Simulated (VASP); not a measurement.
Input of a VASP 6.6.1 run:

File POSCAR:

```
IrS
1.0
    0.0000000000      2.6721059400      2.6721059400
    2.6721059400      0.0000000000      2.6721059400
    2.6721059400      2.6721059400      0.0000000000
Ir S
1 1
Direct
    0.0000000000      0.0000000000      0.0000000000
    0.5000000000      0.5000000000      0.5000000000
```

File INCAR.step1:

```
PREC = Accurate
ENCUT = 520
EDIFF = 1E-5
ISMEAR = -1
SIGMA = 0.05
LREAL = F
LASPH = T
NELM = 100
ALGO = Normal
ISIF = 2
LWAVE = T
LCHARG = F
GGA = PE
```

File INCAR.step2:

```
PREC = Accurate
ENCUT = 520
EDIFF = 1E-6
ISMEAR = -1
SIGMA = 0.05
LREAL = F
LASPH = T
NELM = 100
ALGO = Normal
ISIF = 2
LWAVE = F
LCHARG = F
GGA = PE
LHFCALC = T
HFSCREEN = 0.6
AEXX = 0.25
PRECFOCK = Fast
ISTART = 1
```

The input KPOINTS:

```
regular mesh
0
Gamma
  5 5 5
```

Potentials or basis: VASP PAW PBE potentials, release 64 (Ir, S).

Command:

```bash
$ cat potpaw_PBE.64/Ir/POTCAR potpaw_PBE.64/S/POTCAR > POTCAR
$ cp INCAR.step1 INCAR
$ mpirun -np 1 vasp_std > vasp.out
$ cp INCAR.step2 INCAR
$ mpirun -np 1 vasp_std > vasp.out
```

Problem. What does it give for the pressure?

Solution. -25.1 GPa.

Problem. What does it give for the band gap on the k mesh?

Solution. None (metal or under the smearing width).

Caveat: the k mesh is coarse (spacing up to 0.41 Å⁻¹), so the values aren't converged, least of all with exact exchange; the PAW data sets were made with another functional, which shifts forces and pressure a little. The run has no spin-orbit coupling, so splittings on Ir are missing.

Run time: the HSE(alpha single point behind this (2 atoms in its input) took 6.4 min of wall time on one MPI rank of Intel Xeon Platinum 8259CL (Skylake/Cascade Lake). The host was shared with other jobs.
